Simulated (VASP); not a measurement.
VASP runs on CaMnF6 (space group R-3) share one base input (PBEsol GGA, plane waves, VASP's PBE PAW potentials (set 64)) and change the settings named in each case.

**POSCAR**
```
CaMnF6
1
    2.6205950000     1.5130010000     4.6743800000
   -2.6205950000     1.5130010000     4.6743800000
    0.0000000000    -3.0260020000     4.6743800000
Ca Mn F
1 1 6
Direct
  0.5000000000   0.5000000000   0.5000000000
  0.0000000000   0.0000000000   0.0000000000
  0.9168000000   0.2112170000   0.6478100000
  0.0832000000   0.7887830000   0.3521900000
  0.6478100000   0.9168000000   0.2112170000
  0.3521900000   0.0832000000   0.7887830000
  0.2112170000   0.6478100000   0.9168000000
  0.7887830000   0.3521900000   0.0832000000
```

KPOINTS:
```
Automatic mesh
0
Gamma
  3 3 3
0 0 0
```

### INCAR
```
SYSTEM = CaMnF6
PREC = Accurate
ENCUT = 400
EDIFF = 1E-6
NELM = 100
ALGO = Normal
LREAL = .FALSE.
LASPH = .TRUE.
ISMEAR = -1
SIGMA = 0.01
GGA = PS
LMAXMIX = 4
LWAVE = .FALSE.
LCHARG = .FALSE.
ISIF = 2
ISPIN = 2
LORBIT = 11
```

POTCAR, in this order: Ca_sv Mn_pv F (PBE.64 set). Program: vasp_std. The INCAR's line for the spin-polarised start is left out here.

```
change                                                                        E(σ→0) (eV/atom)  pressure (GPa)  largest force (eV/Å)
----------------------------------------------------------------------------  ----------------  --------------  --------------------
base run                                                                               -5.9146          -10.14                 0.047
GGA removed, POTCAR Ca_sv Mn_pv F (LDA.64 set)                                         -6.2224          -14.24                 0.272
KPOINTS 6×6×6 Γ-centred mesh                                                           -5.9141          -10.18                 0.047
LDAU = .TRUE., LDAUJ = 0 0 0, LDAUL = -1 2 -1, LDAUTYPE = 2, LDAUU = 0 7.0 0           -5.3484      (withheld)            (withheld)
```

Problem. Some entries are withheld; supply them.

Solution. 
- LDAU = .TRUE., LDAUJ = 0 0 0, LDAUL = -1 2 -1, LDAUTYPE = 2, LDAUU = 0 7.0 0, pressure (GPa): -7.94
- LDAU = .TRUE., LDAUJ = 0 0 0, LDAUL = -1 2 -1, LDAUTYPE = 2, LDAUU = 0 7.0 0, largest force (eV/Å): 0.432

Energies of different potentials or functionals have different zeros.  The run has a spin-polarised start. Other spin orders were not tried in this run. At 400 eV the pressure can carry a Pulay error.

Left out are runs that ran out of time, are held back, or changed the cell or the kind of run, fixed moments of cells without a moment, rows past the twelfth, gaps on odd meshes, pressures of charged cells and columns that move by less than the noise.

The structure comes from a computed database's CaMnF6 entry (R-3); how it stands against other phases isn't given here. The cell was not relaxed at this level.
